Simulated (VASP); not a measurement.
Method: PBE GGA + U (Dudarev), VASP's PBE PAW potentials (set 64) (plane waves; VASP).

Input for VASP

File KPOINTS:
```
Automatic
0
G
  13 13 13
0 0 0
```

File POSCAR:
```
TiN
1
    0.0000000000     2.1200000000     2.1200000000
    2.1200000000     0.0000000000     2.1200000000
    2.1200000000     2.1200000000     0.0000000000
Ti N
1 1
Direct
  0.0000000000   0.0000000000   0.0000000000
  0.5000000000   0.5000000000   0.5000000000
```

**INCAR**
```
! general
SYSTEM     =  TiN
PREC       =  Accurate
ENCUT      =  520   ! plane-wave cut-off (eV)
LREAL      =  F
LASPH      =  T   ! aspherical one-centre terms

! electronic loop
EDIFF      =  1E-6
NELM       =  100
ALGO       =  Normal
LMAXMIX    =  4   ! l cut-off of mixed one-centre charges

! smearing
ISMEAR     =  1   ! Methfessel-Paxton
SIGMA      =  0.1   ! width (eV)

! functional
GGA        =  PE

! DFT+U
LDAU       =  T
LDAUTYPE   =  2
LDAUL      =  2 -1
LDAUU      =  2.0 0
LDAUJ      =  0 0
LDAUPRINT  =  1

! ions
ISIF       =  2   ! forces and stress, cell fixed

! output
LWAVE      =  F
LCHARG     =  F
LORBIT     =  10
```

POTCAR, in this order: Ti_sv N (PBE.64 set). Program: vasp_std.

Output of the run:

OSZICAR:
```
       N       E                     dE             d eps       ncg     rms          rms(c)
DAV:   1     0.145125622898E+03    0.14513E+03   -0.90791E+03  2016   0.170E+03
DAV:   2    -0.102730946987E+02   -0.15540E+03   -0.14933E+03  2144   0.420E+02
DAV:   3    -0.229701760872E+02   -0.12697E+02   -0.12350E+02  2452   0.116E+02
DAV:   4    -0.236199203844E+02   -0.64974E+00   -0.64773E+00  2804   0.251E+01
DAV:   5    -0.236382359720E+02   -0.18316E-01   -0.18315E-01  2620   0.363E+00    0.184E+01
DAV:   6    -0.182781544370E+02    0.53601E+01   -0.32332E+01  2492   0.729E+01    0.636E+00
DAV:   7    -0.180840836747E+02    0.19407E+00   -0.28428E+00  2380   0.216E+01    0.457E+00
DAV:   8    -0.181454220977E+02   -0.61338E-01   -0.10180E+00  2184   0.143E+01    0.372E+00
DAV:   9    -0.180628667291E+02    0.82555E-01   -0.20741E-01  2164   0.722E+00    0.118E+00
DAV:  10    -0.180573011564E+02    0.55656E-02   -0.69526E-02  2188   0.389E+00    0.404E-01
DAV:  11    -0.180562363419E+02    0.10648E-02   -0.59906E-03  2444   0.992E-01    0.131E-01
DAV:  12    -0.180561530132E+02    0.83329E-04   -0.10470E-03  2588   0.520E-01    0.430E-02
DAV:  13    -0.180561418856E+02    0.11128E-04   -0.22122E-04  2560   0.221E-01    0.213E-02
DAV:  14    -0.180561383841E+02    0.35015E-05   -0.12310E-05  2528   0.533E-02    0.608E-03
DAV:  15    -0.180561378630E+02    0.52111E-06   -0.29577E-06  2196   0.240E-02
   1 F= -.18056138E+02 E0= -.18055998E+02  d E =-.420445E-03
```

**OUTCAR**
```
------------------------ aborting loop because EDIFF is reached ----------------------------------------
  FORCE on cell =-STRESS in cart. coord.  units (eV):
  Direction    XX          YY          ZZ          XY          YZ          ZX
  --------------------------------------------------------------------------------------
  Total        0.9361181      0.9361181      0.9361181     -0.0000000      0.0000000      0.0000000
  in kB       78.7052437     78.7052437     78.7052437     -0.0000000      0.0000000      0.0000000
  external PRESSURE =      78.7052437 kB  Pullay stress =       0.0000000 kB
  volume of cell :       19.06
      direct lattice vectors                 reciprocal lattice vectors
     0.000000000  2.120000000  2.120000000    -0.235849057  0.235849057  0.235849057
     2.120000000  0.000000000  2.120000000     0.235849057 -0.235849057  0.235849057
     2.120000000  2.120000000  0.000000000     0.235849057  0.235849057 -0.235849057
 POSITION                                       TOTAL-FORCE (eV/Angst)
 -----------------------------------------------------------------------------------
      0.00000      0.00000      0.00000         0.000000      0.000000      0.000000
      2.12000      2.12000      2.12000        -0.000000     -0.000000     -0.000000
 -----------------------------------------------------------------------------------
    total drift:                                0.000000     -0.000000     -0.000000
  FREE ENERGIE OF THE ION-ELECTRON SYSTEM (eV)
  ---------------------------------------------------
  free  energy   TOTEN  =       -18.0561378630 eV

  energy  without entropy=      -18.0557174177  energy(sigma->0) =      -18.05599771

 total charge

# of ion       s       p       d       tot
------------------------------------------
    1        2.188   6.237   1.908  10.333
    2        1.245   2.526   0.000   3.771
--------------------------------------------------
tot          3.433   8.763   1.908  14.104
```
(Selected blocks of OUTCAR.)

File OUTCAR:
```
 val. band max:       11.8149573892   @ k =  -0.3077   0.4615   0.1538

 cond. band min:      11.8494810093   @ k =  -0.3846   0.3846   0.1538


 Fermi energy:        11.8341461388

 k-point     1 :       0.0000    0.0000    0.0000
  band No.  band energies     occupation
      1     -46.6611      2.00000
      2     -22.6262      2.00000
      3     -22.6262      2.00000
      4     -22.6262      2.00000
      5      -5.5411      2.00000
      6       9.5662      2.00000
      7       9.5662      2.00000
      8       9.5662      2.00000
      9      11.2096      2.00000
     10      11.2096      2.00000
     11      11.2096      2.00000
     12      12.4046     -0.00000

 k-point     2 :       0.0769    0.0000    0.0000
  band No.  band energies     occupation
      1     -46.6557      2.00000
      2     -22.6641      2.00000
      3     -22.6294      2.00000
      4     -22.6294      2.00000
      5      -5.4256      2.00000
      6       8.9506      2.00000
      7       9.1279      2.00000
      8       9.1279      2.00000
      9      11.3697      2.00000
     10      11.3697      2.00000
     11      11.4932      2.00002
     12      12.8772     -0.00000

 k-point     3 :       0.1538    0.0000    0.0000
  band No.  band energies     occupation
      1     -46.6406      2.00000
      2     -22.7678      2.00000
      3     -22.6382      2.00000
      4     -22.6382      2.00000
      5      -5.0958      2.00000
      6       7.7334      2.00000
      7       8.3222      2.00000
      8       8.3222      2.00000
      9      11.7091      2.07071
     10      11.7091      2.07071
     11      11.9078      0.05628
     12      13.8999      0.00000

 k-point     4 :       0.2308    0.0000    0.0000
  band No.  band energies     occupation
      1     -46.6193      2.00000
      2     -22.9112      2.00000
      3     -22.6507      2.00000
      4     -22.6507      2.00000
      5      -4.5999      2.00000
      6       6.4003      2.00000
...
```

The compound is TiN in the rock salt structure. The cell was not relaxed at this level. The run is one of a series of settings (LDAU = .TRUE., LDAUJ = 0 0, LDAUL = 2 -1, LDAUTYPE = 2, LDAUU = 2.0 0 against the base run), some of them coarse on purpose. The electron count is odd and the run is not spin-polarised, which forces a metal.
